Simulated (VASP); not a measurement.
Here is the system:

```xyz
12
Lattice="2.8049 0.0000 0.0000 0.0000 3.9667 0.0000 0.0000 0.0000 32.0082" Properties=species:S:1:pos:R:3 pbc="T T T"
Pt     0.0000     0.0000     8.2906
Pt     1.4024     1.9834     9.6931
Pt     0.0000     0.0000    11.0955
Pt     1.4024     1.9834    12.4980
Pt     0.0000     0.0000    13.9004
Pt     1.4024     1.9834    15.3028
Pt     0.0000     0.0000    16.7053
Pt     1.4024     1.9834    18.1078
Pt     0.0000     0.0000    19.5102
Pt     1.4024     1.9834    20.9127
Pt     0.0000     0.0000    22.3151
Pt     1.4024     1.9834    23.7175
```

These are PBE GGA, VASP's PBE PAW potentials (set 64) (plane waves; VASP) values and carry that method's errors. Numerical set-up: PREC = Normal, EDIFF = 1E-5, 400 eV cut-off, 10×7×1 Γ-centred mesh, first-order Methfessel-Paxton smearing of 0.10 eV, potentials Pt.

Problem. The ions are relaxed. What does this cell relax into?

Solution. 
```xyz
12
Lattice="2.8049 0.0000 0.0000 0.0000 3.9667 0.0000 0.0000 0.0000 32.0082" Properties=species:S:1:pos:R:3 pbc="T T T"
Pt     0.0000     0.0000     8.4119
Pt     1.4024     1.9834     9.5836
Pt     0.0000     0.0000    11.1156
Pt     1.4024     1.9834    12.4862
Pt     0.0000     0.0000    13.8945
Pt     1.4024     1.9834    15.3117
Pt     0.0000     0.0000    16.6964
Pt     1.4024     1.9834    18.1137
Pt     0.0000     0.0000    19.5220
Pt     1.4024     1.9834    20.8925
Pt     0.0000     0.0000    22.4246
Pt     1.4024     1.9834    23.5963
```

Problem. How much energy does the relaxation gain?

Solution. The energy (σ→0) changes by -17.2 meV/atom, in 9 ionic steps.

The cell is a thin slab with vacuum, built from Pt (fcc): (110) face.
